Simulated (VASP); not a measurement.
Cost and result of VASP (PAW) for the band gap of CuI (zinc blende). Gaps are without spin-orbit coupling. Each level names its cell: its own relaxed one, PBE's, or the starting one. A gap is the smallest over the k-mesh and a band path; hybrids may have named points in place of the path, and GW has the mesh alone. The cost counts the self-consistent run with its band path or extra points (for GW, with the PBE run and the diagonalisation ahead of it), each on the mesh and cut-off of its row, so the ratios hold those differences too. With PBE it took about 20 core-seconds. Costs are core time on shared hosts, one run each; read them as rough ratios.

Unless said otherwise, spin-orbit coupling is left out, though it shifts the bands of the heavy elements here.

| level | k-mesh | cut-off (eV) | band gap (eV) | cost over PBE |
|---|---|---|---|---|
| LDA (own cell) | 9×9×9 | 520 | 1.28 | within a factor of 2 |
| PBE (own cell) | 8×8×8 | 520 | 1.12 | reference |
| PBEsol (own cell) | 9×9×9 | 520 | 1.19 | within a factor of 2 |
| r2SCAN (own cell) | 9×9×9 | 520 | 1.68 | about 3 times |
| SCAN (own cell) | 9×9×9 | 520 | [?] | about 3 times |

### Question
Fill in the missing entries.

### Answer

- SCAN (own cell), band gap (eV): 1.57

Left out are levels that failed, ran on another kind of processor or have no fit band path; at most nine are shown.

The compound is CuI in the zinc blende structure.
